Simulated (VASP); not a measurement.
# Ge2Mo (I4/mmm) in VASP: electric field gradients with PBEsol

Aim: the electric field gradients of Ge2Mo with PBEsol.

Program: VASP 6.6.1. These are calculated values, not measurements. Logs are shortened: lines on timing, memory, paths and dates and some standing lists are left out, and cuts for length are marked.

## Step 1: The cell of the first run

It takes space group I4/mmm (No. 139, tetragonal). The conventional cell has a = 3.297 Å, b = 3.297 Å, c = 8.188 Å, α = 90.00°, β = 90.00°, γ = 90.00°. Ge (site symmetry 4mm) has 9 Ge at 2.66 to 3.30 Å and 5 Mo at 2.68 to 2.77 Å within 3.5 Å. Within 3.5 Å of Mo (site symmetry 4/mmm) lie 10 Ge at 2.68 to 2.77 Å and 4 Mo at 3.30 Å.

## Step 2: Electric field gradients, PBEsol

INCAR

```
  PREC = Accurate
  ENCUT = 520
  EDIFF = 1E-8
  ISMEAR = -1
  SIGMA = 0.05
  LREAL = F
  LASPH = T
  NELM = 100
  ALGO = Normal
  ISIF = 2
  LWAVE = F
  LCHARG = F
  GGA = PS
  LEFG = T
  NBANDS = 28
```

KPOINTS

```
Automatic mesh
0
Gamma
  15 15 15
```

POSCAR

```
Ge2Mo
1.0
   -1.6484917044      1.6484917044      4.0940500616
    1.6484917044     -1.6484917044      4.0940500616
    1.6484917044      1.6484917044     -4.0940500616
Ge Mo
2 1
Direct
    0.6621530262      0.6621530262      0.0000000000
    0.3378469738      0.3378469738      0.0000000000
    0.0000000000      0.0000000000      0.0000000000
```

Potentials or basis: VASP PAW PBE potentials, release 64 (Ge_d, Mo_sv).

Command:

```sh
$ cat potpaw_PBE.64/Ge_d/POTCAR potpaw_PBE.64/Mo_sv/POTCAR > POTCAR
$ mpirun -np 1 vasp_std > vasp.out
```

OUTCAR:

```text
PREC = Accurate
   ENCUT = 520
   EDIFF = 1E-8
   ISMEAR = -1
   LREAL = F
   LASPH = T
   NELM = 100
   ISIF = 2
   GGA = PS

 ion  position               nearest neighbor table
   1  0.662  0.662  0.000-   2 2.66   3 2.68   3 2.68   3 2.68   3 2.68   2 2.74   2 2.74   2 2.74
                             2 2.74   3 2.77
   2  0.338  0.338  0.000-   1 2.66   3 2.68   3 2.68   3 2.68   3 2.68   1 2.74   1 2.74   1 2.74
                             1 2.74   3 2.77
   3  0.000  0.000  0.000-   1 2.68   1 2.68   1 2.68   2 2.68   1 2.68   2 2.68   2 2.68   2 2.68
                             1 2.77   2 2.77

  LATTYP: Found a body centered tetragonal cell.
 ALAT       =     3.2969834088
 C/A-ratio  =     2.4835126866

  Lattice vectors:

 A1 = (  -1.6484917044,   1.6484917044,   4.0940500616)
 A2 = (   1.6484917044,  -1.6484917044,   4.0940500616)
 A3 = (   1.6484917044,   1.6484917044,  -4.0940500616)

Analysis of symmetry for initial positions (statically):
=====================================================================
 Subroutine PRICEL returns:
 Original cell was already a primitive cell.

 Routine SETGRP: Setting up the symmetry group for a
 body centered tetragonal supercell.

 Subroutine GETGRP returns: Found 16 space group operations
 (whereof 16 operations were pure point group operations)
 out of a pool of 16 trial point group operations.

The static configuration has the point symmetry D_4h.

Analysis of symmetry for dynamics (positions and initial velocities):
=====================================================================
 Subroutine PRICEL returns:
 Original cell was already a primitive cell.

 Routine SETGRP: Setting up the symmetry group for a
 body centered tetragonal supercell.

 Subroutine GETGRP returns: Found 16 space group operations
 (whereof 16 operations were pure point group operations)
 out of a pool of 16 trial point group operations.

The dynamic configuration has the point symmetry D_4h.

 Subroutine INISYM returns: Found 16 space group operations
 (whereof 16 operations are pure point group operations),
 and found     1 'primitive' translations

----------------------------------------------------------------------------------------

                                     Primitive cell

  volume of cell :      44.5027

  direct lattice vectors                    reciprocal lattice vectors
    -1.648491704  1.648491704  4.094050062     0.000000000  0.303307562  0.122128453
     1.648491704 -1.648491704  4.094050062     0.303307562  0.000000000  0.122128453
     1.648491704  1.648491704 -4.094050062     0.303307562  0.303307562  0.000000000

  length of vectors
     4.711294483  4.711294483  4.711294483     0.326972225  0.326972225  0.428941668

  position of ions in fractional coordinates (direct lattice)
     0.662153026  0.662153026  0.000000000
     0.337846974  0.337846974  0.000000000
     0.000000000  0.000000000  0.000000000

  ion indices of the primitive-cell ions
   primitive index   ion index
                 1           1
                 2           2
                 3           3

----------------------------------------------------------------------------------------

 KPOINTS: Automatic mesh

Automatic generation of k-mesh.
 Grid dimensions read from file:
 generate k-points for:   15   15   15

 Generating k-lattice:

  Cartesian coordinates                     Fractional coordinates (reciprocal lattice)
     0.000000000  0.020220504  0.008141897     0.066666667 -0.000000000  0.000000000
     0.020220504  0.000000000  0.008141897    -0.000000000  0.066666667  0.000000000
     0.020220504  0.020220504  0.000000000     0.000000000  0.000000000  0.066666667

  Length of vectors
     0.021798148  0.021798148  0.028596111

  Shift w.r.t. Gamma in fractional coordinates (k-lattice)
     0.000000000  0.000000000  0.000000000

 Subroutine IBZKPT returns following result:
 ===========================================

 Found    288 irreducible k-points:

 Following reciprocal coordinates:
            Coordinates               Weight
  0.000000  0.000000  0.000000      1.000000
  0.066667 -0.000000  0.000000      8.000000
  0.133333  0.000000 -0.000000      8.000000
  0.200000  0.000000 -0.000000      8.000000
  0.266667  0.000000 -0.000000      8.000000
  0.333333 -0.000000  0.000000      8.000000
[... 16 lines left out ...]
  0.133333  0.133333 -0.000000      8.000000
  0.200000  0.133333  0.000000     16.000000
 [... further k-points ...]
   k-points           NKPTS =    288   k-points in BZ     NKDIM =    288   number of bands    NBANDS=     28
   number of dos      NEDOS =    301   number of ions     NIONS =      3
   total plane-waves  NPLWV =  46656
   dimension x,y,z NGX =    36 NGY =   36 NGZ =   36
   dimension x,y,z NGXF=    72 NGYF=   72 NGZF=   72
   ions per type =               2   1
   NGX,Y,Z   is equivalent  to a cutoff of  12.70, 12.70, 12.70 a.u.
   NGXF,Y,Z  is equivalent  to a cutoff of  25.41, 25.41, 25.41 a.u.
 SYSTEM =  unknown system
   PREC   = accura    normal or accurate (medium, high low for compatibility)
   ISTART =      0    job   : 0-new  1-cont  2-samecut
   ICHARG =      2    charge: 1-file 2-atom 10-const
   ISPIN  =      1    spin polarized calculation?
   LNONCOLLINEAR =      F non collinear calculations
   LSORBIT =      F    spin-orbit coupling
   LASPH  =      T    aspherical Exc in radial PAW
   ENCUT  =  520.0 eV  38.22 Ry    6.18 a.u.   8.76  8.76  8.76*2*pi/ulx,y,z
   NELM   =    100;   NELMIN=  2; NELMDL= -5     # of ELM steps
   EDIFF  = 0.1E-07   stopping-criterion for ELM
   LREAL  =      F    real-space projection
   EDIFFG = 0.1E-06   stopping-criterion for IOM
   NSW    =      0    number of steps for IOM
   IBRION =     -1    ionic relax: 0-MD 1-quasi-New 2-CG
   NFREE  =      0    steps in history (QN), initial steepest desc. (CG)
   ISIF   =      2    stress and relaxation
   ISYM   =      2    0-nonsym 1-usesym 2-fastsym
   POTIM  = 0.5000    time-step for ionic-motion
   TEBEG  =    0.0;   TEEND  =   0.0 temperature during run
   PSTRESS=    0.0 pullay stress
   NELECT =      42.0000    total number of electrons
   NUPDOWN=      -1.0000    fix difference up-down
   EMIN   =  10.00;   EMAX   =-10.00  energy-range for DOS
   EFERMI =   0.00;   METHOD = LEGACY
   ISMEAR =    -1;   SIGMA  =   0.05  broadening in eV -4-tet -1-fermi 0-gaus
   EFERMI_NEDOS =   21; number of points for ismear=-14 and -15
   IALGO  =     38    algorithm
   IMIX   =      4    mixing-type and parameters
     AMIX     =   0.40;   BMIX     =  1.00
     AMIX_MAG =   1.60;   BMIX_MAG =  1.00
  volume/ion in A,a.u.               =      14.83       100.11
  Fermi-wavevector in a.u.,A,eV,Ry     =   1.605816  3.034552 35.084583  2.578644
  Thomas-Fermi vector in A             =   2.702102
   LORBIT       =      0    0 simple, 1 ext, 2 COOP (PROOUT), +10 PAW based schemes
   GGA     = PS    functional components
   LHFCALC =     F    Hartree Fock is set to
   AEXX    =    0.0000 exact exchange contribution
   IVDW    =     0    specifies the selected vdW correction
   LEPSILON=     F    determine dielectric tensor
   LRPA    =     F    only Hartree local field effects (RPA)
 non-spin polarized calculation
  energy-cutoff  :      520.00
  volume of cell :       44.50
 maximum number of plane-waves:      1215
   NGX = 17   NGY = 17   NGZ = 17

 number of electron      41.9999995 magnetization

 Free energy of the ion-electron system (eV)
  ---------------------------------------------------
  ext. energy  EPLUGINS =         0.00000000
  ---------------------------------------------------
  free energy    TOTEN  =       -22.35908982 eV

  energy without entropy =      -22.35345976  energy(sigma->0) =      -22.35627479

 E-fermi :  10.5403     XC(G=0): -13.0821

 val. band max:       10.5359869027   @ k =  -0.2667  -0.2667   0.2000
 cond. band min:      10.5459345127   @ k =  -0.0667   0.0667   0.0000
 fundamental gap:      0.0099476100
 Fermi energy:        10.5403344746

 k-point     1 :       0.0000    0.0000    0.0000
  band No.  band energies     occupation
      1     -50.1884      2.00000
      2     -24.3434      2.00000
      3     -24.2946      2.00000
      4     -24.2946      2.00000
      5     -14.0639      2.00000
      6     -14.0637      2.00000
[... 20 lines left out ...]
     27      15.5014      0.00000
[... 691 lines left out ...]
      6     -14.0622      2.00000
[... 20 lines left out ...]
     27      17.8001      0.00000
     28      19.7911      0.00000

 [... further k-points ...]

------------------------ aborting loop because EDIFF is reached ----------------------------------------

  FORCE on cell =-STRESS in cart. coord.  units (eV):
  Direction    XX          YY          ZZ          XY          YZ          ZX
  --------------------------------------------------------------------------------------
  -------------------------------------------------------------------------------------
  Total        0.0877003      0.0877003      0.0905535      0.0000000      0.0000000      0.0000000
  in kB        3.1573654      3.1573654      3.2600869      0.0000000      0.0000000      0.0000000
  external PRESSURE =       3.1916059 kB  Pullay stress =       0.0000000 kB

 VOLUME and BASIS-vectors are now :
 -----------------------------------------------------------------------------
  energy-cutoff  :      520.00
  volume of cell :       44.50
      direct lattice vectors                 reciprocal lattice vectors
    -1.648491704  1.648491704  4.094050062     0.000000000  0.303307562  0.122128453
     1.648491704 -1.648491704  4.094050062     0.303307562  0.000000000  0.122128453
     1.648491704  1.648491704 -4.094050062     0.303307562  0.303307562  0.000000000

 POSITION                                       TOTAL-FORCE (eV/Angst)
 -----------------------------------------------------------------------------------
      0.00000      0.00000      5.42178        -0.000000     -0.000000      0.005596
      0.00000      0.00000      2.76632         0.000000      0.000000     -0.005596
      0.00000      0.00000      0.00000        -0.000000     -0.000000     -0.000000
 -----------------------------------------------------------------------------------
    total drift:                                0.000000      0.000000      0.000000

  FREE ENERGIE OF THE ION-ELECTRON SYSTEM (eV)
  ---------------------------------------------------
  free  energy   TOTEN  =       -22.3590898172 eV

  energy  without entropy=      -22.3534597584  energy(sigma->0) =      -22.35627479

 Electric field gradients (V/A^2)
---------------------------------------------------------------------
 ion       V_xx      V_yy      V_zz      V_xy      V_xz      V_yz
---------------------------------------------------------------------
   1       3.095     3.095    -6.190     0.003     0.000     0.000
   2       3.095     3.095    -6.190     0.003     0.000     0.000
   3      10.956    10.956   -21.913    -0.001    -0.001    -0.001
---------------------------------------------------------------------

 Electric field gradients after diagonalization (V/A^2)
 (convention: |V_zz| > |V_xx| > |V_yy|)
----------------------------------------------------------------------
 ion       V_xx      V_yy      V_zz     asymmetry (V_yy - V_xx)/ V_zz
----------------------------------------------------------------------
   1       3.097     3.092    -6.190       0.001
   2       3.097     3.092    -6.190       0.001
   3      10.957    10.956   -21.913       0.000
----------------------------------------------------------------------

           NMR quadrupolar parameters

 Cq : quadrupolar parameter    Cq=e*Q*V_zz/h
 eta: asymmetry parameters     (V_yy - V_xx)/ V_zz
 Q  : nuclear electric quadrupole moment in mb (millibarn)
----------------------------------------------------------------------
 ion       Cq(MHz)       eta       Q (mb)
----------------------------------------------------------------------
   1      -0.015       0.001       1.000
   2      -0.015       0.001       1.000
   3      -0.053       0.000       1.000
----------------------------------------------------------------------
```

Wall time 5.2 min (1 thread of Intel Xeon Platinum 8488C (Sapphire Rapids), shared host); peak memory 0.45 GiB.

What came out:

* Free energy: -22.3591 eV
* Pressure: 0.3 GPa
* Largest force: 0.006 eV/Å
* Band gap on the k mesh: zero (band 21 reaches 11.01 eV, above the bottom of band 22 at 10.21 eV)

Forces on the atoms (eV/Å):
```
Ge   0.000  0.000  0.006
Ge   0.000  0.000 -0.006
Mo   0.000  0.000  0.000
```

Levels at points of the mesh, in eV from the Fermi level:
```
           k point  band 19  band 20  band 21  band 22  band 23  band 24
(0.00, 0.00, 0.00)    -2.34    -2.34     0.45     2.88     3.62     3.74
```

Electric field gradients, principal values (V/Å²):
| atom | least | middle | greatest (by size) |
| --- | --- | --- | --- |
| 1 Ge | 3.092 | 3.097 | -6.190 |
| 2 Ge | 3.092 | 3.097 | -6.190 |
| 3 Mo | 10.956 | 10.957 | -21.913 |

Caveat: without QUAD_EFG the Cq values of the log hold for a quadrupole moment of 1 mb, not for the nuclei; the PAW data sets were made with another functional, which shifts forces and pressure a little.
